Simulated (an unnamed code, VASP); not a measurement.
# Cross-check of Mo2C between VASP and the unnamed code

Aim: how closely do two programs agree when they are given the same cell, functional and k mesh? The cell is taken from a series of runs on this material, whose earlier steps may have relaxed, scaled, displaced or heated it; both programs get it as it stands.

Program: the unnamed code. Level of theory: plane waves, with VASP 6.6.1 beside it; PBEsol. Results are calculated unless marked as measured.

### 1. Set-up

The cell holds 3 atoms: 1 C and 2 Mo. Its edges and angles: a = 3.078 Å, b = 2.990 Å, c = 28.600 Å, α = 90.0°, β = 90.0°, γ = 121.0°. Vacuum lies along c.

As a file:

```cif
data_structure
_symmetry_space_group_name_H-M 'P 1'
_symmetry_Int_Tables_number 1
_cell_length_a 3.0783
_cell_length_b 2.9899
_cell_length_c 28.6000
_cell_angle_alpha 90.000
_cell_angle_beta 90.000
_cell_angle_gamma 120.982
_cell_volume 225.68
loop_
_atom_site_label
_atom_site_type_symbol
_atom_site_fract_x
_atom_site_fract_y
_atom_site_fract_z
_atom_site_occupancy
C1 C 0.00000 0.00000 0.34965 1
Mo2 Mo 0.33273 0.66546 0.38887 1
Mo3 Mo 0.66727 0.33454 0.31043 1
```

### 2. VASP: zone-centre phonons, PBEsol

Second derivatives magnify differences that forces hide, and they need a tight electronic threshold.

Lines of VASP's logs that name or quote its potential files are left out.

INCAR reads:

```
SYSTEM = Mo2C
PREC = Accurate
ENCUT = 600
EDIFF = 1E-08
NELM = 120
ISMEAR = 1
SIGMA = 0.2
LREAL = .FALSE.
ALGO = Normal
GGA = PS
NBANDS = 22
LASPH = .TRUE.
LORBIT = 11
LWAVE = .FALSE.
LCHARG = .FALSE.
ISIF = 2
IBRION = 8
GGA_COMPAT = .FALSE.
NELMDL = -8
KPAR = 2
```

POSCAR reads:

```
Mo2C
1.0
    3.0782948842      0.0000000000      0.0000000000
   -1.5391474421      2.5633476634      0.0000000000
    0.0000000000      0.0000000000     28.6000000000
C Mo
1 2
Direct
    0.0000000000      0.0000000000      0.3496503497
    0.3327292222      0.6654584444      0.3888681453
    0.6672707778      0.3345415556      0.3104325541
```

KPOINTS reads:

```
Automatic mesh
0
Gamma
18 18 1
0 0 0
```

Potentials, in the order of the species: C and Mo_sv (PBE family, release 64).

The run is started by

```
$ mpirun -np 2 vasp_std
```

Numbers of over 12 decimals in the logs are rounded to 6 here.

The log of the run:

```text
[banner, memory and clock lines left out]
running    2 mpi-ranks, on    1 nodes
 distrk:  each k-point on    1 cores,    2 groups
 distr:  one band on    1 cores,    1 groups

 POSCAR found type information on POSCAR C Mo
 POSCAR found :  2 types and       3 ions
|                                                                             |
|               ----> ADVICE to this user running VASP <----                  |
|                                                                             |
|     You enforced a specific xc type in the INCAR file but a different       |
|     [... a line on the potential file left out ...]
|     I HOPE YOU KNOW WHAT YOU ARE DOING!                                     |
|                                                                             |

 LDA part: xc-table for (Slater+PW92), standard interpolation
 POSCAR, INCAR and KPOINTS ok, starting setup
 FFT: planning ... GRIDC
 FFT: planning ... GRID_SOFT
 FFT: planning ... GRID
 WAVECAR not read
 entering main loop
       N       E                     dE             d eps       ncg     rms          rms(c)
DAV:   1     0.282018472882E+03    0.28202E+03   -0.18965E+04  5436   0.129E+03
DAV:   2    -0.195118573774E+02   -0.30153E+03   -0.29097E+03  5342   0.330E+02
DAV:   3    -0.353921261881E+02   -0.15880E+02   -0.15174E+02  4976   0.685E+01
DAV:   4    -0.359381373676E+02   -0.54601E+00   -0.53736E+00  5212   0.116E+01
DAV:   5    -0.359541007328E+02   -0.15963E-01   -0.15947E-01  5052   0.172E+00
DAV:   6    -0.359548337179E+02   -0.73299E-03   -0.73286E-03  5498   0.302E-01
DAV:   7    -0.359548419666E+02   -0.82487E-05   -0.82480E-05  5122   0.323E-02
DAV:   8    -0.359548421123E+02   -0.14571E-06   -0.14597E-06  5520   0.420E-03    0.371E+01
DAV:   9    -0.308190404829E+02    0.51358E+01   -0.27812E+01  4418   0.340E+01    0.687E+00
DAV:  10    -0.306531248067E+02    0.16592E+00   -0.11651E+00  4676   0.805E+00    0.460E+00
DAV:  11    -0.306089589797E+02    0.44166E-01   -0.19159E-01  4964   0.238E+00    0.485E-01
DAV:  12    -0.306045410689E+02    0.44179E-02   -0.20197E-02  4810   0.736E-01    0.210E-01
DAV:  13    -0.306043571080E+02    0.18396E-03   -0.20547E-03  5002   0.348E-01    0.927E-02
DAV:  14    -0.306046609090E+02   -0.30380E-03   -0.19206E-04  5304   0.656E-02    0.451E-02
[...]
DAV:  21    -0.306060625199E+02   -0.64125E-05   -0.14270E-07  4804   0.127E-03    0.662E-04
DAV:  22    -0.306060819369E+02   -0.19417E-04   -0.93658E-07  3990   0.183E-03    0.550E-04
DAV:  23    -0.306060885202E+02   -0.65833E-05   -0.28183E-07  4062   0.119E-03    0.394E-04
DAV:  24    -0.306060907278E+02   -0.22076E-05   -0.61018E-08  3944   0.624E-04    0.824E-05
DAV:  25    -0.306060913473E+02   -0.61956E-06   -0.13335E-08  3458   0.246E-04    0.345E-05
DAV:  26    -0.306060915288E+02   -0.18151E-06   -0.34537E-09  3216   0.143E-04    0.286E-05
DAV:  27    -0.306060915651E+02   -0.36285E-07   -0.40437E-10  3048   0.871E-05    0.148E-05
DAV:  28    -0.306060915717E+02   -0.65697E-08    0.27386E-10  2956   0.490E-05
   1 F= -.30606092E+02 E0= -.30605233E+02  d E =-.257713E-02
 Linear response reoptimize wavefunctions to high precision
DAV:   1    -0.306060915704E+02    0.12342E-08    0.40106E-10  2974   0.314E-05
DAV:   2    -0.306060915705E+02   -0.14552E-10    0.47912E-10  2986   0.111E-05
 Linear response DOF=           6
 Linear response progress:
  Degree of freedom:   1/  6
       N       E                     dE             d eps       ncg     rms          rms(c)
RMM:   1    -0.127117958908E+00   -0.12712E+00    0.15932E-02  8681   0.186E+00
RMM:   2    -0.116064687738E+00    0.11053E-01   -0.12913E-02  6187   0.465E-01    0.302E-01
RMM:   3    -0.116460065178E+00   -0.39538E-03   -0.17390E-03  6212   0.189E-01    0.162E-01
RMM:   4    -0.117349069449E+00   -0.88900E-03   -0.80517E-04  6354   0.136E-01    0.198E-02
RMM:   5    -0.117220694397E+00    0.12838E-03   -0.48479E-05  6555   0.378E-02    0.488E-03
RMM:   6    -0.117214422835E+00    0.62716E-05   -0.57616E-06  7463   0.939E-03    0.194E-03
RMM:   7    -0.117207318177E+00    0.71047E-05   -0.35843E-07  6491   0.247E-03    0.385E-04
RMM:   8    -0.117212371121E+00   -0.50529E-05   -0.61539E-08  7214   0.916E-04    0.161E-04
RMM:   9    -0.117212829395E+00   -0.45827E-06   -0.20829E-08  7417   0.279E-04    0.229E-05
[...]
Linear response progress:
  Degree of freedom:   2/  6
       N       E                     dE             d eps       ncg     rms          rms(c)
RMM:   1    -0.127738002676E+00   -0.12774E+00    0.12994E-02  8689   0.189E+00
RMM:   2    -0.116568421163E+00    0.11170E-01   -0.13175E-02  6170   0.475E-01    0.317E-01
RMM:   3    -0.116981196787E+00   -0.41278E-03   -0.18045E-03  6165   0.193E-01    0.177E-01
RMM:   4    -0.119052036864E+00   -0.20708E-02   -0.21161E-03  6415   0.208E-01    0.215E-01
RMM:   5    -0.117848839827E+00    0.12032E-02   -0.76849E-04  6116   0.137E-01    0.176E-02
RMM:   6    -0.117730101447E+00    0.11874E-03   -0.52880E-05  6812   0.354E-02    0.597E-03
RMM:   7    -0.117730588281E+00   -0.48683E-06   -0.61790E-06  7401   0.836E-03    0.396E-03
RMM:   8    -0.117731418553E+00   -0.83027E-06    0.20513E-07  6077   0.383E-03    0.960E-04
RMM:   9    -0.117730824811E+00    0.59374E-06    0.83672E-08  6685   0.128E-03    0.181E-04
[...]
Linear response progress:
  Degree of freedom:   4/  6
       N       E                     dE             d eps       ncg     rms          rms(c)
RMM:   1    -0.765066034235E+00   -0.76507E+00    0.37282E+00  7396   0.208E+01
RMM:   2    -0.557415112175E+00    0.20765E+00   -0.30683E-01 10464   0.398E+00    0.216E-01
RMM:   3    -0.556454765391E+00    0.96035E-03   -0.11106E-02 14572   0.609E-01    0.127E-01
RMM:   4    -0.555134959712E+00    0.13198E-02   -0.16342E-03 15660   0.220E-01    0.379E-02
RMM:   5    -0.555067612605E+00    0.67347E-04   -0.29490E-04 16359   0.777E-02    0.288E-02
RMM:   6    -0.555077008591E+00   -0.93960E-05   -0.94938E-05 14793   0.371E-02    0.825E-03
RMM:   7    -0.555180440377E+00   -0.10343E-03   -0.26655E-05 14386   0.194E-02    0.277E-03
RMM:   8    -0.555251399885E+00   -0.70960E-04   -0.13329E-05 14386   0.987E-03    0.805E-04
RMM:   9    -0.555257065827E+00   -0.56659E-05   -0.13803E-05 16103   0.424E-03    0.180E-04
RMM:  10    -0.555257870225E+00   -0.80440E-06   -0.10167E-05 16134   0.223E-03    0.126E-04
RMM:  11    -0.555257833782E+00    0.36443E-07   -0.73324E-06 16499   0.132E-03    0.525E-05
RMM:  12    -0.555258357979E+00   -0.52420E-06   -0.46089E-06 15667   0.815E-04    0.296E-05
RMM:  13    -0.555259339958E+00   -0.98198E-06   -0.30800E-06 15756   0.541E-04    0.150E-05
RMM:  14    -0.555259766784E+00   -0.42683E-06   -0.19772E-06 15960   0.346E-04    0.103E-05
RMM:  15    -0.555260274065E+00   -0.50728E-06   -0.13488E-06 15442   0.241E-04    0.761E-06
RMM:  16    -0.555259917685E+00    0.35638E-06   -0.84828E-07 13748   0.165E-04    0.133E-05
RMM:  17    -0.555260121281E+00   -0.20360E-06   -0.60123E-07 14416   0.110E-04    0.807E-06
RMM:  18    -0.555260246233E+00   -0.12495E-06   -0.38650E-07 16071   0.798E-05    0.461E-06
RMM:  19    -0.555260318416E+00   -0.72183E-07   -0.27685E-07 16166   0.578E-05    0.256E-06
RMM:  20    -0.555260418457E+00   -0.10004E-06   -0.17558E-07 15629   0.465E-05    0.107E-06
RMM:  21    -0.555260370155E+00    0.48302E-07   -0.11210E-07 13965   0.352E-05    0.190E-06
RMM:  22    -0.555260377473E+00   -0.73176E-08   -0.82893E-08 12936   0.279E-05    0.202E-06
 first order change of Fermi-energy  -0.21572E-03
 force on displaced ion       2 direction 1 :  -7.867   0.023   0.006
 Linear response progress:
  Degree of freedom:   5/  6
       N       E                     dE             d eps       ncg     rms          rms(c)
RMM:   1    -0.760070693006E+00   -0.76007E+00    0.37747E+00  4102   0.209E+01
RMM:   2    -0.552426307511E+00    0.20764E+00   -0.30909E-01  5829   0.400E+00    0.226E-01
RMM:   3    -0.551271508012E+00    0.11548E-02   -0.11195E-02  8003   0.621E-01    0.134E-01
RMM:   4    -0.549935971385E+00    0.13355E-02   -0.18137E-03  8555   0.229E-01    0.626E-02
RMM:   5    -0.549954480012E+00   -0.18509E-04   -0.59322E-04  7737   0.114E-01    0.818E-02
RMM:   6    -0.549793224038E+00    0.16126E-03   -0.16489E-04  7324   0.632E-02    0.725E-03
RMM:   7    -0.549885993447E+00   -0.92769E-04   -0.28427E-05  8628   0.239E-02    0.289E-03
RMM:   8    -0.549918828873E+00   -0.32835E-04   -0.73010E-07  8436   0.769E-03    0.182E-03
RMM:   9    -0.549967214655E+00   -0.48386E-04   -0.61260E-06  7744   0.509E-03    0.510E-04
RMM:  10    -0.549959980852E+00    0.72338E-05   -0.22717E-06  8127   0.230E-03    0.166E-04
RMM:  11    -0.549959471349E+00    0.50950E-06   -0.19884E-06  9290   0.121E-03    0.949E-05
RMM:  12    -0.549960461269E+00   -0.98992E-06   -0.14774E-06  8494   0.722E-04    0.451E-05
RMM:  13    -0.549960998081E+00   -0.53681E-06   -0.91646E-07  8785   0.444E-04    0.292E-05
RMM:  14    -0.549962213290E+00   -0.12152E-05   -0.61372E-07  7919   0.313E-04    0.180E-05
RMM:  15    -0.549962227518E+00   -0.14228E-07   -0.36574E-07  9281   0.184E-04    0.973E-06
RMM:  16    -0.549962248052E+00   -0.20534E-07   -0.26627E-07  8362   0.123E-04    0.536E-06
RMM:  17    -0.549962178911E+00    0.69142E-07   -0.20284E-07  8382   0.825E-05    0.190E-06
RMM:  18    -0.549962181535E+00   -0.26241E-08   -0.12344E-07  7978   0.573E-05    0.138E-06
RMM:  19    -0.549962191874E+00   -0.10339E-07   -0.10195E-07  7781   0.438E-05    0.158E-06
RMM:  20    -0.549962232776E+00   -0.40903E-07   -0.60768E-08  7981   0.372E-05    0.825E-07
RMM:  21    -0.549962231681E+00    0.10949E-08   -0.55725E-08  7637   0.293E-05    0.624E-07
 first order change of Fermi-energy  -0.92535E-01
 force on displaced ion       2 direction 2 :  -0.000 -10.748  -0.311
 Linear response progress:
  Degree of freedom:   6/  6
       N       E                     dE             d eps       ncg     rms          rms(c)
RMM:   1    -0.995203539805E+00   -0.99520E+00    0.38756E+00  4133   0.211E+01
RMM:   2    -0.784208511487E+00    0.21100E+00   -0.32870E-01  5760   0.409E+00    0.565E-01
RMM:   3    -0.784681067653E+00   -0.47256E-03   -0.72681E-03  7494   0.588E-01    0.345E-01
RMM:   4    -0.791332903568E+00   -0.66518E-02   -0.10997E-02  7584   0.492E-01    0.581E-01
RMM:   5    -0.783152071054E+00    0.81808E-02   -0.36550E-03  6296   0.295E-01    0.503E-02
RMM:   6    -0.783208981509E+00   -0.56910E-04   -0.37561E-04  7607   0.861E-02    0.208E-02
RMM:   7    -0.783264027771E+00   -0.55046E-04   -0.62635E-05  8160   0.300E-02    0.616E-03
RMM:   8    -0.783310883745E+00   -0.46856E-04   -0.69888E-06  8307   0.126E-02    0.253E-03
RMM:   9    -0.783329886721E+00   -0.19003E-04   -0.46974E-06  8423   0.592E-03    0.791E-04
RMM:  10    -0.783327398816E+00    0.24879E-05   -0.26728E-06  8919   0.261E-03    0.468E-04
RMM:  11    -0.783326347998E+00    0.10508E-05   -0.19340E-06  7938   0.127E-03    0.143E-04
RMM:  12    -0.783328283149E+00   -0.19352E-05   -0.16388E-06  7971   0.805E-04    0.133E-04
RMM:  13    -0.783328366051E+00   -0.82902E-07   -0.65528E-07  8110   0.488E-04    0.533E-05
RMM:  14    -0.783329472532E+00   -0.11065E-05   -0.66375E-07  8202   0.358E-04    0.318E-05
RMM:  15    -0.783330134035E+00   -0.66150E-06   -0.45391E-07  8300   0.217E-04    0.191E-05
RMM:  16    -0.783330062000E+00    0.72036E-07   -0.32740E-07  8214   0.136E-04    0.107E-05
RMM:  17    -0.783330091634E+00   -0.29634E-07   -0.23231E-07  8626   0.798E-05    0.617E-06
RMM:  18    -0.783330130902E+00   -0.39268E-07   -0.17308E-07  8162   0.637E-05    0.307E-06
RMM:  19    -0.783330137029E+00   -0.61266E-08   -0.97456E-08  8319   0.454E-05    0.370E-06
 first order change of Fermi-energy  -0.67140E+00
 force on displaced ion       2 direction 3 :  -0.000  -0.290 -15.271
 Linear response finished
```

OUTCAR, selected parts (step 2):

```text
ion  position               nearest neighbor table
   1  0.000  0.000  0.350-   2 2.04   3 2.04   3 2.09   2 2.09   2 2.09   3 2.09
   2  0.333  0.665  0.389-   1 2.04   1 2.09   1 2.09   3 2.82   3 2.85   3 2.85
   3  0.667  0.335  0.310-   1 2.04   1 2.09   1 2.09   2 2.82   2 2.85   2 2.85

  LATTYP: Found a base centered orthorhombic cell.
 ALAT       =     3.0782948842
 B/A-ratio  =     1.6654334687
 C/A-ratio  =     9.2908577884

 Subroutine GETGRP returns: Found  4 space group operations
 (whereof  2 operations were pure point group operations)

The static configuration has the point symmetry C_1h.
 The point group associated with its full space group is C_2h.

 Found     91 irreducible k-points:

   k-points           NKPTS =     91   k-points in BZ     NKDIM =     91   number of bands    NBANDS=     22

   dimension x,y,z NGX =    28 NGY =   24 NGZ =  240
   dimension x,y,z NGXF=    56 NGYF=   48 NGZF=  480

   ENCUT  =  600.0 eV  44.10 Ry    6.64 a.u.   6.15  5.97 57.12*2*pi/ulx,y,z

   NELECT =      32.0000    total number of electrons

 k-points in reciprocal lattice and weights: Automatic mesh
   0.00000000  0.00000000  0.00000000       0.003
   0.05555556  0.00000000  0.00000000       0.012
   0.11111111  0.00000000  0.00000000       0.012
   0.16666667  0.00000000  0.00000000       0.012
   0.22222222  0.00000000  0.00000000       0.012
   0.27777778  0.00000000  0.00000000       0.012
   0.33333333  0.00000000  0.00000000       0.012
   0.38888889  0.00000000  0.00000000       0.012
   0.44444444  0.00000000  0.00000000       0.012
[...]
0.11111111  0.44444444  0.00000000       0.006
   0.00000000  0.50000000  0.00000000       0.003

 average (electrostatic) potential at core
       1 -57.8104       2 -83.7938       3 -83.7938

  Total       -2.4340642      0.3204824      0.0386372      0.0000000     -0.0041185      0.0000000
  in kB      -17.2806014      2.2752600      0.2743041      0.0000000     -0.0292396      0.0000000
  external PRESSURE =      -4.9103458 kB  Pullay stress =       0.0000000 kB

  energy-cutoff  :      600.00
  volume of cell :      225.68
      direct lattice vectors                 reciprocal lattice vectors
     3.078294884  0.000000000  0.000000000     0.324855167  0.195057427  0.000000000
    -1.539147442  2.563347663  0.000000000     0.000000000  0.390114854  0.000000000
     0.000000000  0.000000000 28.600000000     0.000000000  0.000000000  0.034965035

 POSITION                                       TOTAL-FORCE (eV/Angst)
 -----------------------------------------------------------------------------------
      0.00000      0.00000     10.00000         0.000000      0.000000      0.000000
      0.00000      1.70580     11.12163         0.000000     -0.001963      0.037583
      1.53915      0.85755      8.87837         0.000000      0.001963     -0.037583
 -----------------------------------------------------------------------------------
    total drift:                                0.000005     -0.000002     -0.000034

 Eigenvectors and eigenvalues of the dynamical matrix
 ----------------------------------------------------

   1 f  =   20.866025 THz   131.105101 2PiTHz  696.015669 cm-1    86.294906 meV
             X         Y         Z           dx          dy          dz
      0.000000  0.000000 10.000000    -0.000000    0.836607    0.491174
      0.000000  1.705801 11.121629     0.000000   -0.147949   -0.086772
      1.539147  0.857546  8.878371    -0.000000   -0.147949   -0.086772

   2 f  =   18.606229 THz   116.906387 2PiTHz  620.637006 cm-1    76.949147 meV
             X         Y         Z           dx          dy          dz
      0.000000  0.000000 10.000000    -0.000000    0.491144   -0.836543
      0.000000  1.705801 11.121629     0.000000   -0.086857    0.148131
      1.539147  0.857546  8.878371    -0.000000   -0.086857    0.148131

   3 f  =   18.121721 THz   113.862133 2PiTHz  604.475554 cm-1    74.945383 meV
             X         Y         Z           dx          dy          dz
      0.000000  0.000000 10.000000    -0.970069   -0.000000    0.000000
      0.000000  1.705801 11.121629     0.171707   -0.000000   -0.000000
      1.539147  0.857546  8.878371     0.171707    0.000000    0.000000

   4 f  =    7.488421 THz    47.051137 2PiTHz  249.786839 cm-1    30.969607 meV
             X         Y         Z           dx          dy          dz
      0.000000  0.000000 10.000000    -0.000000   -0.000000   -0.000000
      0.000000  1.705801 11.121629     0.000000   -0.020409    0.706812
      1.539147  0.857546  8.878371    -0.000000    0.020409   -0.706812

   5 f  =    5.518600 THz    34.674387 2PiTHz  184.080685 cm-1    22.823086 meV
             X         Y         Z           dx          dy          dz
      0.000000  0.000000 10.000000     0.000000    0.000000   -0.000000
      0.000000  1.705801 11.121629    -0.000000    0.706812    0.020409
      1.539147  0.857546  8.878371     0.000000   -0.706812   -0.020409

   6 f  =    4.551328 THz    28.596836 2PiTHz  151.815953 cm-1    18.822771 meV
             X         Y         Z           dx          dy          dz
      0.000000  0.000000 10.000000    -0.000000    0.000000    0.000000
      0.000000  1.705801 11.121629     0.707107    0.000000    0.000000
      1.539147  0.857546  8.878371    -0.707107   -0.000000    0.000000

   7 f/i=    0.000535 THz     0.003361 2PiTHz    0.017845 cm-1     0.002212 meV
             X         Y         Z           dx          dy          dz
      0.000000  0.000000 10.000000     0.000000    0.228306   -0.082387
      0.000000  1.705801 11.121629     0.000000    0.645262   -0.232768
      1.539147  0.857546  8.878371     0.000000    0.645262   -0.232768

   8 f/i=    0.002216 THz     0.013925 2PiTHz    0.073925 cm-1     0.009166 meV
             X         Y         Z           dx          dy          dz
      0.000000  0.000000 10.000000     0.242830   -0.000000   -0.000000
      0.000000  1.705801 11.121629     0.685942   -0.000000   -0.000000
      1.539147  0.857546  8.878371     0.685942   -0.000000   -0.000000

   9 f/i=    0.005252 THz     0.032998 2PiTHz    0.175181 cm-1     0.021720 meV
             X         Y         Z           dx          dy          dz
      0.000000  0.000000 10.000000     0.000000    0.082112    0.228378
      0.000000  1.705801 11.121629     0.000000    0.232816    0.645250
      1.539147  0.857546  8.878371     0.000000    0.232816    0.645250

 ELASTIC MODULI CONTR FROM IONIC RELAXATION (kBar)
 Direction    XX          YY          ZZ          XY          YZ          ZX
 --------------------------------------------------------------------------------
 XX        -325.6918   -311.1931   -354.8223      0.0000    -24.0253      0.0000
 YY        -311.1931   -297.7596   -340.7152      0.0000    -15.2939      0.0000
 ZZ        -354.8223   -340.7152   -393.3504      0.0000      4.6489      0.0000
 XY           0.0000      0.0000      0.0000    -14.0793     -0.0000    -43.1968
 YZ         -24.0253    -15.2939      4.6489     -0.0000   -141.6520     -0.0000
 ZX           0.0000      0.0000      0.0000    -43.1968     -0.0000   -132.5323
 --------------------------------------------------------------------------------
```

(Part 1 of 2 ends here.)

[Lines on the potential files, build, host, timing and source positions are cut from VASP's logs without a mark.]

[Logs are printed without paths, hosts, clocks, repeated set-up lines and the standing remarks that a program may print on its own settings, such as how far it seeks lower states.]

[Hosts, paths, dates, database ids (printed as entryN), source tags and the programs' standing remarks are cut or masked in the printed files.]

[VASP runs that did not converge can be left out without a line of their own.]
